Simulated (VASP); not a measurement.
Here is the system:

```
CELL_PARAMETERS angstrom
      2.31642     0.00000     0.00000
     -1.15821     4.16985     0.00000
      0.00000     0.00000    24.03020
ATOMIC_POSITIONS crystal
  Be 0.29460 0.58920 0.29130
  Be 0.94816 0.89632 0.35093
  Be 0.67888 0.35775 0.36285
  Be 0.33244 0.66488 0.42248
  Be 0.06315 0.12630 0.43441
  Be 0.71671 0.43343 0.49404
  Be 0.44743 0.89485 0.50596
  Be 0.10099 0.20198 0.56559
  Be 0.83170 0.66341 0.57752
  Be 0.48527 0.97053 0.63714
  Be 0.21598 0.43196 0.64907
  Be 0.86954 0.73908 0.70870
```

Computed with LDA (Ceperley-Alder, Perdew-Zunger), VASP's LDA PAW potentials (set 64) (plane waves; VASP). Settings: 210 eV cut-off, 8×8×1 Γ-centred mesh, Fermi-Dirac smearing of 0.10 eV, potentials Be.

At this cut-off the stress carries a Pulay error, which pulls relaxed volumes low. The cell holds a wide vacuum, so values per volume refer to the whole cell.

The ions are relaxed. Predict the relaxed structure.

```
CELL_PARAMETERS angstrom
      2.31642     0.00000     0.00000
     -1.15821     4.16985     0.00000
      0.00000     0.00000    24.03020
ATOMIC_POSITIONS crystal
  Be 0.25715 0.51430 0.32134
  Be 0.97581 0.95161 0.33166
  Be 0.63835 0.27669 0.38659
  Be 0.36535 0.73070 0.40375
  Be 0.02592 0.05185 0.45770
  Be 0.75246 0.50492 0.47245
  Be 0.41168 0.82337 0.52755
  Be 0.13822 0.27643 0.54230
  Be 0.79879 0.59758 0.59625
  Be 0.52580 0.05159 0.61341
  Be 0.18833 0.37667 0.66834
  Be 0.90699 0.81398 0.67866
```

How much energy does the relaxation gain?

The energy (σ→0) changes by -115.6 meV/atom, in 34 ionic steps at fixed cell, ending at -47.4683 eV. The first 25 steps:

| step | E(σ→0) (eV) | max force (eV/Å) | pressure (GPa) | volume (Å³) |
|---|---|---|---|---|
| 1 | -46.0809 | 0.803 | -5.99 | 232.11 |
| 2 | -46.1563 | 0.733 | -5.83 | 232.11 |
| 3 | -46.3173 | 0.440 | -5.21 | 232.11 |
| 4 | -46.2143 | 1.402 | -3.33 | 232.11 |
| 5 | -46.3539 | 0.515 | -4.76 | 232.11 |
| 6 | -46.4283 | 0.396 | -4.51 | 232.11 |
| 7 | -46.4852 | 0.410 | -3.98 | 232.11 |
| 8 | -46.5321 | 0.382 | -3.71 | 232.11 |
| 9 | -46.5919 | 0.522 | -2.91 | 232.11 |
| 10 | -46.6657 | 0.311 | -2.83 | 232.11 |
| 11 | -46.7124 | 0.431 | -2.60 | 232.11 |
| 12 | -46.7756 | 0.351 | -2.67 | 232.11 |
| 13 | -46.7889 | 0.453 | -2.67 | 232.11 |
| 14 | -46.8413 | 0.513 | -2.61 | 232.11 |
| 15 | -46.9809 | 0.842 | -2.29 | 232.11 |
| 16 | -47.1021 | 0.745 | -2.11 | 232.11 |
| 17 | -47.1520 | 0.601 | -1.80 | 232.11 |
| 18 | -47.2203 | 0.359 | -1.82 | 232.11 |
| 19 | -47.2466 | 0.221 | -1.76 | 232.11 |
| 20 | -47.2683 | 0.228 | -1.90 | 232.11 |
| 21 | -47.3119 | 0.285 | -2.29 | 232.11 |
| 22 | -47.3112 | 0.558 | -2.94 | 232.11 |
| 23 | -47.3254 | 0.411 | -2.68 | 232.11 |
| 24 | -47.3375 | 0.389 | -2.78 | 232.11 |
| 25 | -47.3699 | 0.326 | -3.10 | 232.11 |

The cell is a thin slab cut from hcp beryllium, with vacuum. Its in-plane lattice is held fixed under tension, so the relaxed structure and the energy gain are those of a stretched slab.
